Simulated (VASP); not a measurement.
# CdTe2Pb (CuAu-ordered zincblende type (invented)) (P-4m2) in VASP: a series of runs, part 2 of 2

VASP 6.6.1.

## Step 3: Single point, PBEsol (strain hydro of +0.005, then relaxed in part)

Input file INCAR:

```
  PREC = Accurate
  ENCUT = 520
  EDIFF = 1E-6
  ISMEAR = 0
  SIGMA = 0.01
  LREAL = False
  LASPH = True
  NELM = 80
  ALGO = Normal
  ISIF = 2
  LWAVE = False
  LCHARG = False
  GGA = PS
  NBANDS = 27
```

Input file KPOINTS:

```
regular mesh
0
Gamma
  6 6 4
```

Input file POSCAR:

```
CdTe2Pb
1.0
    4.7703072292      0.0000000000      0.0000000000
    0.0000000000      4.7703072292      0.0000000000
    0.0000000000      0.0000000000      7.1493836682
Cd Pb Te
1 1 2
Direct
    0.0000000000      0.0000000000      0.0000000000
    0.5000000000      0.5000000000      0.5000000000
    0.0000000000      0.5000000000      0.2168180082
    0.5000000000      0.0000000000      0.7831819918
```

Potentials or basis: VASP PAW PBE potentials, release 64 (Cd, Pb_d, Te).

The run is started by

```console
$ cat potpaw_PBE.64/Cd/POTCAR potpaw_PBE.64/Pb_d/POTCAR potpaw_PBE.64/Te/POTCAR > POTCAR
$ mpirun -np 1 vasp_std > vasp.out
```

OUTCAR:

```text
PREC = Accurate
   ENCUT = 520
   EDIFF = 1E-6
   ISMEAR = 0
   LREAL = False
   LASPH = True
   NELM = 80
   ISIF = 2
   GGA = PS

 ion  position               nearest neighbor table
   1  0.000  0.000  0.000-   3 2.84   4 2.84   3 2.84   4 2.84
   2  0.500  0.500  0.500-   3 3.13   4 3.13   4 3.13   3 3.13
   3  0.000  0.500  0.217-   1 2.84   1 2.84   2 3.13   2 3.13
   4  0.500  0.000  0.783-   1 2.84   1 2.84   2 3.13   2 3.13

  LATTYP: Found a simple tetragonal cell.
 ALAT       =     4.7703072292
 C/A-ratio  =     1.4987260410

  Lattice vectors:

 A1 = (   4.7703072292,   0.0000000000,   0.0000000000)
 A2 = (   0.0000000000,   4.7703072292,   0.0000000000)
 A3 = (   0.0000000000,   0.0000000000,   7.1493836682)

Analysis of symmetry for initial positions (statically):
=====================================================================
 Subroutine PRICEL returns:
 Original cell was already a primitive cell.

[... 165 lines left out ...]

 Free energy of the ion-electron system (eV)
  ---------------------------------------------------
  ext. energy  EPLUGINS =         0.00000000
  ---------------------------------------------------
  free energy    TOTEN  =       -13.03850489 eV

  energy without entropy =      -13.03850489  energy(sigma->0) =      -13.03850489

 E-fermi :   2.7850     XC(G=0):  -8.1806

 val. band max:        2.7351197643   @ k =   0.5000   0.5000   0.5000
 cond. band min:       3.2424322546   @ k =   0.5000   0.0000   0.5000
 fundamental gap:      0.5073124902
 Fermi energy:         2.7849678150

 k-point     1 :       0.0000    0.0000    0.0000
  band No.  band energies     occupation
      1     -14.1288      2.00000
      2     -14.0909      2.00000
      3     -14.0765      2.00000
      4     -14.0765      2.00000
      5     -14.0478      2.00000
      6      -8.7666      2.00000
[... 709 lines left out ...]
     26       8.5013      0.00000
     27       9.0522      0.00000

 [... further k-points ...]
[... 5 lines left out ...]
  --------------------------------------------------------------------------------------
  -------------------------------------------------------------------------------------
  Total       -0.4189627     -0.4189627     -0.5034372      0.0000000      0.0000000      0.0000000
  in kB       -4.1259567     -4.1259567     -4.9578632      0.0000000      0.0000000      0.0000000
  external PRESSURE =      -4.4032589 kB  Pullay stress =       0.0000000 kB

 VOLUME and BASIS-vectors are now :
 -----------------------------------------------------------------------------
  energy-cutoff  :      520.00
  volume of cell :      162.69
      direct lattice vectors                 reciprocal lattice vectors
     4.770307229  0.000000000  0.000000000     0.209630104  0.000000000  0.000000000
     0.000000000  4.770307229  0.000000000     0.000000000  0.209630104  0.000000000
     0.000000000  0.000000000  7.149383668     0.000000000  0.000000000  0.139872197

 POSITION                                       TOTAL-FORCE (eV/Angst)
 -----------------------------------------------------------------------------------
      0.00000      0.00000      0.00000        -0.000000      0.000000      0.000000
      2.38515      2.38515      3.57469         0.000000     -0.000000      0.000000
      0.00000      2.38515      1.55012         0.000000      0.000000      0.016891
      2.38515      0.00000      5.59927         0.000000      0.000000     -0.016891
 -----------------------------------------------------------------------------------
    total drift:                                0.000000      0.000000      0.000000

  FREE ENERGIE OF THE ION-ELECTRON SYSTEM (eV)
  ---------------------------------------------------
  free  energy   TOTEN  =       -13.0385048855 eV

  energy  without entropy=      -13.0385048855  energy(sigma->0) =      -13.03850489
```

It took 66 s on 1 thread of AMD EPYC 9R45 (Zen 5), shared host; peak memory 0.3 GiB.

Results:

```yaml
Free_energy: -13.0385 eV
Pressure: -0.4 GPa
Largest_force: 0.017 eV/Å
Band_gap_on_the_k_mesh: 0.51 eV (least direct gap 1.16 eV)
```

Forces in eV/Å, atoms in the order of the input:
```
Cd   0.000  0.000  0.000
Pb   0.000  0.000  0.000
Te   0.000  0.000  0.017
Te   0.000  0.000 -0.017
```

Levels at points of the mesh, in eV from the valence-band top:
| k point | band 16 | band 17 | band 18 | band 19 | band 20 | band 21 | band 22 | band 23 |
| --- | --- | --- | --- | --- | --- | --- | --- | --- |
| (0.00, 0.00, 0.00) | -2.37 | -1.29 | -0.86 | -0.86 | 1.34 | 1.43 | 2.17 | 2.17 |
| (0.50, 0.00, 0.00) | -2.68 | -1.60 | -1.42 | -0.23 | 2.03 | 2.40 | 2.64 | 2.68 |
| (0.50, 0.50, 0.00) | -2.62 | -2.62 | -2.28 | -0.92 | 0.97 | 0.97 | 2.17 | 4.80 |
| (0.00, 0.00, 0.50) | -1.89 | -1.64 | -1.64 | -0.15 | 1.01 | 1.91 | 2.52 | 3.00 |
| (0.50, 0.00, 0.50) | -1.66 | -1.61 | -1.57 | -1.41 | 0.51 | 2.46 | 2.95 | 3.14 |
| (0.50, 0.50, 0.50) | -2.83 | -2.83 | -2.53 | 0.00 | 2.21 | 2.21 | 3.40 | 3.49 |

Caveat: the cell differs from its parent crystal (strain hydro of +0.005, then relaxed in part); the PAW data sets were made with another functional, which shifts forces and pressure a little; spin-orbit coupling is left out, which moves the levels of the heavy elements.

## Step 4: Relaxation of cell and atoms, PBEsol

This run uses another cell than the first one, of 36.02 Å³/atom.

Input file INCAR:

```
SYSTEM = CdTe2Pb
ALGO = Normal
EDIFF = 1E-7
EDIFFG = -0.05
ENCUT = 600
GGA = PS
IBRION = 2
ISIF = 3
ISMEAR = 0
LASPH = .True.
LCHARG = .False.
LREAL = .False.
LWAVE = .False.
NELM = 100
NSW = 100
PREC = Accurate
SIGMA = 0.1
```

Input file KPOINTS:

```
k-points
0
Gamma
  4 4 4
  0 0 0
```

Input file POSCAR:

```
CdTe2Pb
1.0
    4.6703600000      0.0000000000      0.0000000000
    0.0000000000      4.6703600000      0.0000000000
    0.0000000000      0.0000000000      6.6048900000
Cd Pb Te
1 1 2
Direct
    0.0000000000      0.0000000000      0.0000000000
    0.5000000000      0.5000000000      0.5000000000
    0.0000000000      0.5000000000      0.2500000000
    0.5000000000      0.0000000000      0.7500000000
```

The run is started by

```console
$ cat potpaw_PBE.64/Cd/POTCAR potpaw_PBE.64/Pb_d/POTCAR potpaw_PBE.64/Te/POTCAR > POTCAR
$ mpirun -np 1 vasp_std > vasp.out
```

It took 4.5 min on 1 thread of AMD EPYC 9R45 (Zen 5), shared host; peak memory 0.32 GiB.

Results (log left out):

| Item | Value |
| --- | --- |
| Free energy | -13.0305 eV |
| Relaxed volume | 40.30 Å³/atom |
| Relaxed cell | a = 4.827 Å, b = 4.827 Å, c = 6.919 Å, α = 90.00°, β = 90.00°, γ = 90.00° |
| Space group after relaxing (to 0.1 Å) | P-4m2 (No. 115) |
| Energy gained by relaxing | 160.5 meV/atom |
| Ionic steps | 8 |
| Pressure after relaxing | -0.1 GPa |
| Largest force after relaxing | 0.009 eV/Å |
| Band gap on the k mesh | 0.44 eV (least direct gap 1.18 eV) |

Forces on the atoms (eV/Å):
```
Cd   0.000  0.000  0.000
Pb   0.000  0.000  0.000
Te   0.000  0.000  0.009
Te   0.000  0.000 -0.009
```

Stress tensor (GPa, compression positive):
```
-0.14  0.00  0.00
 0.00 -0.14  0.00
 0.00  0.00  0.12
```

Step by step:
| step | energy change (eV) | largest force (eV/Å) | pressure (GPa) | volume (Å³) |
| --- | --- | --- | --- | --- |
| 1 | 0.0000 | 1.7746 | 5.61 | 144.07 |
| 2 | -0.4643 | 0.7177 | -1.55 | 171.99 |
| 3 | -0.4775 | 0.8447 | -0.77 | 167.23 |
| 4 | -0.5560 | 0.6433 | -0.51 | 164.83 |
| 5 | -0.6386 | 0.0208 | 0.42 | 159.04 |
| 6 | -0.6387 | 0.0548 | 0.36 | 159.32 |
| 7 | -0.6415 | 0.0301 | -0.19 | 161.85 |
| 8 | -0.6419 | 0.0094 | -0.05 | 161.21 |

Final structure:
```
CELL_PARAMETERS angstrom
4.82713 0.00000 0.00000
0.00000 4.82713 0.00000
0.00000 0.00000 6.91856
ATOMIC_POSITIONS crystal
Cd 0.00000 0.00000 0.00000
Pb 0.50000 0.50000 0.50000
Te 0.00000 0.50000 0.21572
Te 0.50000 0.00000 0.78428
```

Levels at points of the mesh, in eV from the valence-band top:
```tsv
k point	band 16	band 17	band 18	band 19	band 20	band 21	band 22	band 23
(0.00, 0.00, 0.00)	-2.53	-1.36	-1.08	-1.08	1.03	1.19	2.05	2.05
(0.50, 0.00, 0.00)	-2.77	-1.88	-1.71	-0.36	1.79	2.26	2.56	2.61
(0.50, 0.50, 0.00)	-2.76	-2.76	-2.37	-1.04	0.86	0.86	2.13	4.75
(0.00, 0.00, 0.50)	-2.17	-1.90	-1.90	-0.34	0.84	1.60	2.36	2.90
(0.50, 0.00, 0.50)	-1.85	-1.79	-1.69	-1.69	0.44	2.28	2.83	2.99
(0.50, 0.50, 0.50)	-3.01	-3.01	-2.67	0.00	2.24	2.24	3.46	3.51
```

Caveat: the PAW data sets were made with another functional, which shifts forces and pressure a little; spin-orbit coupling is left out, which moves the levels of the heavy elements. A k mesh can miss the band edges.

## Step 5: The runs side by side

```tsv
task	cell	k mesh	cutoff (eV)	smearing	gap on the mesh (eV)	pressure (GPa)	largest force (eV/Å)
single point	a = 4.803, b = 4.803, c = 6.915 Å, 4 atoms, atomic positions A	4 × 4 × 4	520	gaussian 0.1 eV	0.43	0.3	0.02
single point	a = 4.770, b = 4.770, c = 7.149 Å, 4 atoms, atomic positions A	6 × 6 × 4	520	gaussian 0.01 eV	0.51	-0.4	0.02
relaxation of cell and atoms	relaxed from a = 4.670, b = 4.670, c = 6.605 Å, 4 atoms, atomic positions B	4 × 4 × 4	600	gaussian 0.1 eV	0.44	-0.1	0.01
```

Alike in all rows: level PBEsol; potentials or basis VASP PAW PBE potentials, release 64 (Cd, Pb_d, Te); no spin polarisation.

Caveats: the PAW data sets were made with another functional, which shifts forces and pressure a little; spin-orbit coupling is left out, which moves the levels of the heavy elements.

Total energies depend on the potentials used, so only differences within one code and one set of settings carry meaning.
